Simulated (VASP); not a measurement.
Consider the following.

```
AlB2
1.0
    1.50316    -2.60355     0.00000
    1.50316     2.60355     0.00000
    0.00000     0.00000     3.29222
Al B
1 2
Direct
  0.00000   0.00000   0.00000
  0.33333   0.66667   0.50000
  0.66667   0.33333   0.50000
```

The numbers are results of PBE GGA, VASP's PBE PAW potentials (set 64) (plane waves; VASP), not measurements. Settings: 620 eV cut-off, 12×12×9 Γ-centred mesh, first-order Methfessel-Paxton smearing of 0.10 eV, potentials Al B.

Energy and stress use the plane-wave basis of the starting cell.

Q: The ions, cell shape and volume at an external pressure of 5.0 GPa are relaxed. What does this cell relax into?

A: 
```
AlB2
1.0
    1.49202    -2.58426     0.00000
    1.49202     2.58426     0.00000
    0.00000     0.00000     3.25121
Al B
1 2
Direct
  0.00000   0.00000   0.00000
  0.33333   0.66667   0.50000
  0.66667   0.33333   0.50000
```
Space group P6/mmm (191), at a tolerance of 0.03 Å.

Q: How do energy and volume change from the first to the last step?

A: The energy (σ→0) changes by +3.5 meV/atom and the volume by -2.7 %, in 5 ionic steps.

The compound is AlB2 in the AlB2 type structure. This run relaxes it under an external pressure of 5 GPa. Symmetry was kept, so distortions that lower it aren't found. The electron count is odd and the run is not spin-polarised, which forces a metal.
